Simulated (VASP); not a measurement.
# Cd₅I₁₂: nudged elastic band

Cd₅I₁₂, defect, 17 atoms in the cell. PBE, nudged elastic band; PAW potentials I, Cd (PBE set).

Path: a Cd atom hops into a neighbouring Cd vacancy; Moving images: 3; Charge of the cell: -2.

## Input

INCAR.step1:
```
ALGO = Normal
EDIFF = 1E-6
EDIFFG = -0.02
ENCUT = 300
IBRION = 2
ISIF = 2
ISMEAR = 0
ISYM = 0
KPAR = 3
LASPH = True
LCHARG = False
LREAL = False
LWAVE = False
NELECT = 146.0
NELM = 100
NSW = 100
POTIM = 0.5
PREC = Normal
SIGMA = 0.05
```

INCAR.step3, as INCAR.step1 but for:
```
- EDIFFG = -0.02
- IBRION = 2
- ISIF = 2
- KPAR = 3
- POTIM = 0.5
+ EDIFFG = -0.05
+ IBRION = 1
+ IMAGES = 3
+ KPAR = 2
+ POTIM = 0.3
+ SPRING = -5
```

KPOINTS:
```
k-points
0
Gamma
  2 2 2
```

00/POSCAR:
```
Cd5I12
1.0
    8.4880000000      0.0000000000      0.0000000000
   -6.3660000000     11.0262354411      0.0000000000
    0.0000000000      0.0000000000      6.8590000000
I Cd
12 5
Direct
    0.3361482113      0.1107648161      0.7483160481
    0.3356024644      0.4479122767      0.7489563082
    0.3311258621      0.7748511091      0.7398633888
    0.8295797239      0.1103126121      0.7488024565
    0.8345776119      0.4458597847      0.7563350197
    0.8307291502      0.7744940960      0.7396913572
    0.1692708604      0.2255059042      0.2603086538
    0.1654224057      0.5541402117      0.2436650028
    0.1704202803      0.8896873601      0.2511975330
    0.6688741680      0.2251489522      0.2601366138
    0.6643975023      0.5520877476      0.2510438050
    0.6638518158      0.8892351924      0.2516838837
    0.9981132099      0.3215678120      0.0002115898
    0.0018867491      0.6784321470      0.9997883763
    0.5000000005      0.9999999909      0.9999999974
    0.4842207873      0.3214345154      0.9999175687
    0.5157791965      0.6785654718      0.0000823971
```

01/POSCAR:
```
Cd5I12
1.0
    8.4880000000      0.0000000000      0.0000000000
   -6.3660000000     11.0262354411      0.0000000000
    0.0000000000      0.0000000000      6.8590000000
I Cd
12 5
Direct
    0.3355735358      0.1153405428      0.7461458088
    0.3400684921      0.4551105375      0.7456406064
    0.3324688826      0.7824662717      0.7425421665
    0.8129925180      0.1034078755      0.7210556728
    0.8333724588      0.4512117471      0.7540112292
    0.8319867535      0.7814298127      0.7443404725
    0.1865477479      0.2299515109      0.2826027189
    0.1665265242      0.5612228610      0.2490359665
    0.1684163469      0.8943126487      0.2492090034
    0.6633542353      0.2297850682      0.2607769753
    0.6657830042      0.5596229409      0.2535440390
    0.6630440117      0.8927311932      0.2512540834
    0.9996613976      0.2512329091     -0.0001164749
    0.0005466115      0.6768832125      0.9999477005
    0.5008380835      1.0073116229      1.0000746326
    0.4924543751      0.3311325430      0.9997956860
    0.5063650210      0.6768467023      0.0001397130
```

02/POSCAR:
```
Cd5I12
1.0
    8.4880000000      0.0000000000      0.0000000000
   -6.3660000000     11.0262354411      0.0000000000
    0.0000000000      0.0000000000      6.8590000000
I Cd
12 5
Direct
    0.3361103677      0.1186743016      0.7433637243
    0.3387377297      0.4582653713      0.7478702199
    0.3330502900      0.7875986304      0.7443057488
    0.8002446885      0.1088139799      0.7002649596
    0.8328726458      0.4549616996      0.7526466395
    0.8328929130      0.7866524634      0.7477867209
    0.1996793579      0.2439048583      0.2995455617
    0.1671755021      0.5662246185      0.2518757160
    0.1671878211      0.8979169846      0.2474748673
    0.6638600852      0.2341646672      0.2567259952
    0.6668685394      0.5651464307      0.2556865734
    0.6612882624      0.8946251938      0.2522551468
    0.9993413911      0.1761369414      0.0001959227
   -0.0005025411      0.6769480854      1.0000074459
    0.5017028559      1.0136746605      1.0000645268
    0.4981076010      0.3390510208      0.9999269594
    0.5013824900      0.6772400926      0.0000032717
```

03/POSCAR:
```
Cd5I12
1.0
    8.4880000000      0.0000000000      0.0000000000
   -6.3660000000     11.0262354411      0.0000000000
    0.0000000000      0.0000000000      6.8590000000
I Cd
12 5
Direct
    0.3366420381      0.1231497282      0.7392294867
    0.3369583489      0.4602087266      0.7487562570
    0.3342109856      0.7933060385      0.7464559552
    0.8134496405      0.1229804143      0.7173872762
    0.8315891248      0.4586260931      0.7508002496
    0.8334787688      0.7917159320      0.7509387022
    0.1869995482      0.2495199992      0.2789259709
    0.1680179784      0.5715088593      0.2556339454
    0.1666319341      0.9017264382      0.2459977787
    0.6644258966      0.2375943858      0.2538580884
    0.6675253076      0.5704625789      0.2574585122
    0.6599298025      0.8978269026      0.2543726918
    1.0002624385      0.1016594731      0.0001429931
   -0.0006065773      0.6761152850      1.0000529820
    0.5075346510      1.0217965586      1.0002036753
    0.4991501670      0.3456163397      0.9999247706
    0.4937999465      0.6761862468     -0.0001393352
```

04/POSCAR:
```
Cd5I12
1.0
    8.4880000000      0.0000000000      0.0000000000
   -6.3660000000     11.0262354411      0.0000000000
    0.0000000000      0.0000000000      6.8590000000
I Cd
12 5
Direct
    0.3311257571      0.1277920853      0.7398634430
    0.3361485140      0.4637062598      0.7483162757
    0.3356025398      0.8008535834      0.7489559637
    0.8307293436      0.1274353508      0.7396922304
    0.8295797621      0.4632540085      0.7488026189
    0.8345777674      0.7988011262      0.7563344568
    0.1704202552      0.2426283296      0.2511974428
    0.1692706490      0.5784470120      0.2603077322
    0.1654221929      0.9070812460      0.2436655076
    0.6638515329      0.2421760926      0.2516837413
    0.6688742206      0.5780902414      0.2601365369
    0.6643974521      0.9050287526      0.2510440392
    1.0018867475      0.0313730284     -0.0002115936
   -0.0018867178      0.6745093583      1.0002116187
    0.5157788294      1.0315063875      1.0000823429
    0.4999999897      0.3529411628      1.0000000264
    0.4842211644      0.6743759747     -0.0000823829
```

POSCAR.step1:
```
Cd5I12
1.0
    8.4880000000      0.0000000000      0.0000000000
   -6.3660000000     11.0262354411      0.0000000000
    0.0000000000      0.0000000000      6.8590000000
I Cd
12 5
Direct
    0.3333333334      0.1111111111      0.7508000000
    0.3333333334      0.4444444444      0.7508000000
    0.3333333333      0.7777777778      0.7508000000
    0.8333333333      0.1111111111      0.7508000000
    0.8333333333      0.4444444444      0.7508000000
    0.8333333333      0.7777777778      0.7508000000
    0.1666666666      0.2222222222      0.2492000000
    0.1666666667      0.5555555556      0.2492000000
    0.1666666666      0.8888888889      0.2492000000
    0.6666666666      0.2222222222      0.2492000000
    0.6666666666      0.5555555556      0.2492000000
    0.6666666666      0.8888888889      0.2492000000
    0.0000000000      0.3333333333      0.0000000000
    0.0000000000      0.6666666667      0.0000000000
    0.5000000000      0.0000000000      0.0000000000
    0.5000000000      0.3333333333      0.0000000000
    0.5000000000      0.6666666667      0.0000000000
```

POSCAR.step2:
```
Cd5I12
1.0
    8.4880000000      0.0000000000      0.0000000000
   -6.3660000000     11.0262354411      0.0000000000
    0.0000000000      0.0000000000      6.8590000000
I Cd
12 5
Direct
    0.3333333334      0.1111111111      0.7508000000
    0.3333333334      0.4444444444      0.7508000000
    0.3333333333      0.7777777778      0.7508000000
    0.8333333333      0.1111111111      0.7508000000
    0.8333333333      0.4444444444      0.7508000000
    0.8333333333      0.7777777778      0.7508000000
    0.1666666666      0.2222222222      0.2492000000
    0.1666666667      0.5555555556      0.2492000000
    0.1666666666      0.8888888889      0.2492000000
    0.6666666666      0.2222222222      0.2492000000
    0.6666666666      0.5555555556      0.2492000000
    0.6666666666      0.8888888889      0.2492000000
    0.0000000000      0.0000000000      0.0000000000
    0.0000000000      0.6666666667      0.0000000000
    0.5000000000      0.0000000000      0.0000000000
    0.5000000000      0.3333333333      0.0000000000
    0.5000000000      0.6666666667      0.0000000000
```

Commands (each step's output is kept before the next begins):
```
cat potpaw_PBE.64/I/POTCAR potpaw_PBE.64/Cd/POTCAR > POTCAR
cp INCAR.step1 INCAR
cp POSCAR.step1 POSCAR
mpirun -np 6 vasp_std > vasp.out
cp POSCAR.step2 POSCAR
mpirun -np 6 vasp_std > vasp.out
# 00 and 04 hold the relaxed ends, the second shifted as a whole so that the mean position stays; the images between are interpolated (pair-distance (IDPP))
cp INCAR.step3 INCAR
mpirun -np 6 vasp_std > vasp.out
```

## Result

- Barrier (eV): 0.583
- Barrier of the reverse step (eV): 0.583
- Energy of the second end over the first (eV): 0.000
- Top of the path (share of its length): 0.50
- Length of the path (Å): 4.77
- Steps of the band: 16
- Ionic steps, all stages: 40
- Electronic steps, all stages: 552

Energy along the relaxed band:

| Image | Distance along the path (Å) | Energy above the first end (eV) | Slope along the path (eV/Å) | Largest force across the path (eV/Å) |
|---|---|---|---|---|
| 0 | 0.000 | 0.000 | relaxed end |  |
| 1 | 1.188 | 0.271 | 0.287 | 0.044 |
| 2 | 2.383 | 0.583 | -0.002 | 0.044 |
| 3 | 3.578 | 0.271 | -0.286 | 0.044 |
| 4 | 4.766 | -0.000 | relaxed end |  |

The cell is I2Cd (18 atoms) with one Cd atom missing.

The two ends have the same energy within 0.01 eV.

Limits: the cell holds 17 atoms, so the vacancy or interstitial meets its own images and the barrier isn't that of a lone defect; the cell is charged against a uniform background; the barrier compares two equally charged cells; the middle image stays on the straight, symmetric line between the sites; a way around it wasn't tried.

VASP 6.6.1 took 1073 s on 6 cores (AMD EPYC 9R45 (Zen 5)), a shared host.
